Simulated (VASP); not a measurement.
Here is the system:

```
MnGe
1.0
    4.79264     0.00000     0.00000
    0.00000     4.79264     0.00000
    0.00000     0.00000     4.79264
Mn Ge
4 4
Direct
  0.63827   0.13827   0.36173
  0.86173   0.86173   0.86173
  0.13827   0.36173   0.63827
  0.36173   0.63827   0.13827
  0.34226   0.84226   0.65774
  0.15774   0.15774   0.15774
  0.84226   0.65774   0.34226
  0.65774   0.34226   0.84226
```

The numbers are results of r2SCAN meta-GGA, VASP's PBE PAW potentials (set 64) (plane waves; VASP), not measurements. Run with 400 eV cut-off, 7×7×7 Γ-centred mesh, tetrahedra with Blöchl corrections, potentials Mn_pv Ge_d.

The run is collinear and starts with the Mn moments parallel (ferromagnetic); real MnGe in this structure orders as a spin helix at low temperature, which this cell can't hold.

Task: Estimate the cell moment, energy per atom (σ→0), band gap (over mesh and band path) with the smallest direct gap where there is one.

Result: 
```yaml
band gap (over mesh and band path): none (metal, semimetal or under 0.01 eV)
cell_moment: 10.14 μB
energy per atom (σ→0): -14.407 eV/atom
```

Task: Give the moment on each site (PAW-sphere projection).

Result: 
```json
[
 {"site": "Mn1", "moment (μB)": "2.86"},
 {"site": "Mn2", "moment (μB)": "2.86"},
 {"site": "Mn3", "moment (μB)": "2.86"},
 {"site": "Mn4", "moment (μB)": "2.86"},
 {"site": "Ge5", "moment (μB)": "-0.22"},
 {"site": "Ge6", "moment (μB)": "-0.22"},
 {"site": "Ge7", "moment (μB)": "-0.22"},
 {"site": "Ge8", "moment (μB)": "-0.22"}
]
```

Total energies compare only between runs with the same potentials, cut-off and functional.

The structure comes from a computed database's MnGe entry (P2_13); how it stands against other phases isn't given here. It was relaxed first.
